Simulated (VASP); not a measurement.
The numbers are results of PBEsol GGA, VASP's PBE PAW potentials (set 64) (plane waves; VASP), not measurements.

Input for VASP

File KPOINTS:
```
kpoints
0
Gamma
  6 6 6
0 0 0
```

**INCAR**
```
# general
SYSTEM = SiO2
PREC   = Accurate
ENCUT  = 520
LREAL  = .False.
LASPH  = .True.

# electronic loop
EDIFF  = 1E-7
NELM   = 100
ALGO   = Normal

# smearing
ISMEAR = -5

# functional
GGA    = PS

# ions
ISIF   = 2

# output
LWAVE  = .False.
LCHARG = .True.
LORBIT = 11
NEDOS  = 601
```

**POSCAR**
```
SiO2
3.7182680
  0.0000000000   1.0000000432   1.0000000432
  1.0000000432   0.0000000000   1.0000000432
  1.0000000432   1.0000000432   0.0000000000
Si O
2 4
Cart
  0.5000000216   0.5000000216   0.5000000216
  0.0000000000   0.0000000000   0.0000000000
  0.7500000324   0.7500000324   0.2500000108
  0.7500000324   0.2500000108   0.7500000324
  0.2500000108   0.2500000108   0.2500000108
  0.2500000108   0.7500000324   0.7500000324
```

POTCAR, in this order: Si O (PBE.64 set). Program: vasp_std.

The resulting files:

OUTCAR:
```
 ion  position               nearest neighbor table
   1  0.250  0.250  0.250-   3 1.61   4 1.61   5 1.61   6 1.61
   2  0.000  0.000  0.000-   3 1.61   4 1.61   5 1.61   6 1.61
   3  0.125  0.125  0.625-   1 1.61   2 1.61
   4  0.125  0.625  0.125-   1 1.61   2 1.61
   5  0.125  0.125  0.125-   1 1.61   2 1.61
   6  0.625  0.125  0.125-   1 1.61   2 1.61
  LATTYP: Found a face centered cubic cell.
 ALAT       =     7.4365363216
 Subroutine PRICEL returns:
 Original cell was already a primitive cell.
 Subroutine GETGRP returns: Found 48 space group operations
The static configuration has the point symmetry T_d .
 The point group associated with its full space group is O_h .
The dynamic configuration has the point symmetry T_d .
 Subroutine INISYM returns: Found 48 space group operations
 Subroutine IBZKPT returns following result:
 Found     16 irreducible k-points:

 Following reciprocal coordinates:
            Coordinates               Weight
  0.000000  0.000000  0.000000      1.000000
  0.166667  0.000000  0.000000      8.000000
  0.333333  0.000000  0.000000      8.000000
  0.500000  0.000000  0.000000      4.000000
...
```

OSZICAR:
```
       N       E                     dE             d eps       ncg     rms          rms(c)
DAV:   1     0.230325422785E+03    0.23033E+03   -0.16064E+04   640   0.139E+03
DAV:   2    -0.379336584255E+02   -0.26826E+03   -0.26171E+03   932   0.322E+02
DAV:   3    -0.553780667787E+02   -0.17444E+02   -0.17392E+02   756   0.948E+01
DAV:   4    -0.556155792531E+02   -0.23751E+00   -0.23717E+00   760   0.122E+01
DAV:   5    -0.556203540383E+02   -0.47748E-02   -0.47728E-02   752   0.169E+00    0.207E+01
DAV:   6    -0.493846705747E+02    0.62357E+01   -0.26771E+01   728   0.343E+01    0.979E+00
DAV:   7    -0.493098203589E+02    0.74850E-01   -0.64101E-01   772   0.501E+00    0.372E+00
DAV:   8    -0.492785122380E+02    0.31308E-01   -0.37895E-02   756   0.189E+00    0.116E+00
DAV:   9    -0.492839295575E+02   -0.54173E-02   -0.15941E-02   704   0.110E+00    0.347E-01
DAV:  10    -0.492895261783E+02   -0.55966E-02   -0.52479E-03   652   0.434E-01    0.112E-01
DAV:  11    -0.492894739989E+02    0.52179E-04   -0.19823E-03   760   0.315E-01    0.478E-02
DAV:  12    -0.492894828830E+02   -0.88841E-05   -0.18347E-04   700   0.101E-01    0.108E-02
DAV:  13    -0.492894837559E+02   -0.87295E-06   -0.26089E-06   772   0.124E-02    0.297E-03
DAV:  14    -0.492894838671E+02   -0.11114E-06   -0.61090E-07   748   0.580E-03    0.144E-03
DAV:  15    -0.492894839401E+02   -0.72987E-07   -0.30326E-08   476   0.168E-03
   1 F= -.49289484E+02 E0= -.49289484E+02  d E =0.000000E+00
```

File OUTCAR:
```
------------------------ aborting loop because EDIFF is reached ----------------------------------------
  FORCE on cell =-STRESS in cart. coord.  units (eV):
  Direction    XX          YY          ZZ          XY          YZ          ZX
  --------------------------------------------------------------------------------------
  Total       -0.0030805     -0.0030805     -0.0030805     -0.0000000     -0.0000000     -0.0000000
  in kB       -0.0480042     -0.0480042     -0.0480042     -0.0000000     -0.0000000     -0.0000000
  external PRESSURE =      -0.0480042 kB  Pullay stress =       0.0000000 kB
  volume of cell :      102.81
      direct lattice vectors                 reciprocal lattice vectors
     0.000000000  3.718268161  3.718268161    -0.134471205  0.134471205  0.134471205
     3.718268161  0.000000000  3.718268161     0.134471205 -0.134471205  0.134471205
     3.718268161  3.718268161  0.000000000     0.134471205  0.134471205 -0.134471205
 POSITION                                       TOTAL-FORCE (eV/Angst)
 -----------------------------------------------------------------------------------
      1.85913      1.85913      1.85913        -0.000000     -0.000000     -0.000000
      0.00000      0.00000      0.00000        -0.000000     -0.000000     -0.000000
      2.78870      2.78870      0.92957         0.000000      0.000000      0.000000
      2.78870      0.92957      2.78870         0.000000      0.000000      0.000000
      0.92957      0.92957      0.92957         0.000000      0.000000      0.000000
      0.92957      2.78870      2.78870         0.000000      0.000000      0.000000
 -----------------------------------------------------------------------------------
    total drift:                                0.000000      0.000000      0.000000
  FREE ENERGIE OF THE ION-ELECTRON SYSTEM (eV)
  ---------------------------------------------------
  free  energy   TOTEN  =       -49.2894839401 eV

  energy  without entropy=      -49.2894839401  energy(sigma->0) =      -49.28948394

 total charge

# of ion       s       p       d       tot
------------------------------------------
    1        0.634   1.000   0.000   1.634
    2        0.634   1.000   0.000   1.634
    3        1.537   3.708   0.000   5.245
    4        1.537   3.708   0.000   5.245
    5        1.537   3.708   0.000   5.245
    6        1.537   3.708   0.000   5.245
--------------------------------------------------
tot          7.416  16.832   0.000  24.248
```
(Selected blocks of OUTCAR.)

OUTCAR:
```
 val. band max:       -0.9953001882   @ k =   0.5000   0.0000   0.0000

 cond. band min:       4.4794646678   @ k =   0.0000   0.0000   0.0000


 Fermi energy:        -0.9881900361

 k-point     1 :       0.0000    0.0000    0.0000
  band No.  band energies     occupation
      1     -20.3205      2.00000
      2     -18.2891      2.00000
      3     -18.2891      2.00000
      4     -18.2891      2.00000
      5     -11.1033      2.00000
      6      -6.9642      2.00000
      7      -6.9642      2.00000
      8      -6.9642      2.00000
      9      -3.5520      2.00000
     10      -3.5520      2.00000
     11      -3.0475      2.00000
     12      -3.0475      2.00000
     13      -3.0475      2.00000
     14      -1.0009      2.00000
     15      -1.0009      2.00000
     16      -1.0009      2.00000
     17       4.4795      0.00000
     18       7.5436      0.00000
     19       7.5436      0.00000
     20       7.5436      0.00000

 k-point     2 :       0.1667    0.0000    0.0000
  band No.  band energies     occupation
      1     -20.2445      2.00000
      2     -18.4334      2.00000
      3     -18.2917      2.00000
      4     -18.2917      2.00000
      5     -10.8609      2.00000
      6      -7.0736      2.00000
      7      -6.9049      2.00000
      8      -6.9049      2.00000
      9      -3.5237      2.00000
     10      -3.5237      2.00000
     11      -3.3218      2.00000
     12      -3.0429      2.00000
     13      -3.0429      2.00000
     14      -1.2312      2.00000
     15      -1.2312      2.00000
     16      -0.9995      2.00000
     17       4.8412      0.00000
     18       7.5138      0.00000
     19       7.8710      0.00000
     20       7.8710      0.00000

 k-point     3 :       0.3333    0.0000    0.0000
  band No.  band energies     occupation
      1     -20.0520      2.00000
      2     -18.7544      2.00000
      3     -18.2970      2.00000
      4     -18.2970      2.00000
      5     -10.3084      2.00000
...
```

The structure comes from a computed database's SiO2 entry (Fd-3m); how it stands against other phases isn't given here. It was relaxed first.
